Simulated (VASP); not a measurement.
Task: What does LDA (Ceperley-Alder, Perdew-Zunger), VASP's LDA PAW potentials (set 64) (VASP) give for HfB2 (AlB2 type)?

Result: 
```
Item                                                                                                        Value
----------------------------------  -----------------------------------------------------------------------------
space group                                                                                          P6/mmm (191)
cell                                a = 3.1009 Å, b = 3.1009 Å, c = 3.4354 Å, α = 90.00°, β = 90.00°, γ = 120.00°
volume per atom                                                                                     9.54 Å^3/atom
band gap (over mesh and band path)                                       none (metal, semimetal or under 0.01 eV)
band gap with spin-orbit coupling                                                                 none (metallic)
density                                                                                               11.62 g/cm³
```
Unless said otherwise, spin-orbit coupling is left out, though it shifts the bands of the heavy elements here.

The compound is HfB2 in the AlB2 type structure. It was relaxed first. Symmetry was kept, so distortions that lower it aren't found.
